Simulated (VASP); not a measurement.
A convergence study with VASP on SiC (zinc blende): one setting is varied, all else stays as given below, so the limit is that of these other settings.

```
CELL_PARAMETERS angstrom
      0.00000     2.18000     2.18000
      2.18000     0.00000     2.18000
      2.18000     2.18000     0.00000
ATOMIC_POSITIONS crystal
  Si 0.00000 0.00000 0.00000
  C  0.25000 0.25000 0.25000
```

Method: LDA (Ceperley-Alder, Perdew-Zunger), VASP's LDA PAW potentials (set 64) (plane waves; VASP). The tightest run used: 700 eV cut-off, 22×22×22 Γ-centred mesh, Gaussian smearing of 0.010 eV, potentials Si C.

**Question.** The settings run are 4×4×4 mesh; 6×6×6 mesh; 8×8×8 mesh; 10×10×10 mesh; 12×12×12 mesh; 14×14×14 mesh; 16×16×16 mesh; 18×18×18 mesh; 20×20×20 mesh; 22×22×22 mesh. From which on does the mean ε∞ stay within 0.3  of the tightest run?

**Answer.** From 8×8×8 mesh on: it is off by 0.16 there and by no more than 0.3 in any finer run, while 6×6×6 mesh is off by 0.61.
```csv
setting,mean ε∞,highest Γ mode without LO–TO splitting (cm⁻¹),irreducible k-points,difference judged ()
4×4×4 mesh,9.50,781.6,8,2.52
6×6×6 mesh,7.60,779.3,16,0.61
8×8×8 mesh,7.14,779.0,29,0.16
10×10×10 mesh,7.02,778.9,47,0.04
12×12×12 mesh,6.99,778.9,72,0.01
14×14×14 mesh,6.99,778.9,104,0.00
16×16×16 mesh,6.98,778.9,145,0.00
18×18×18 mesh,6.98,778.9,195,0.00
20×20×20 mesh,6.98,778.9,256,0.00
22×22×22 mesh,6.98,778.9,328,0.00
```

Left out are rungs that failed or repeat a setting and relaxations that didn't move; long series are thinned to 24 rows.

The compound is SiC in the zinc blende structure. The cell was not relaxed at this level.
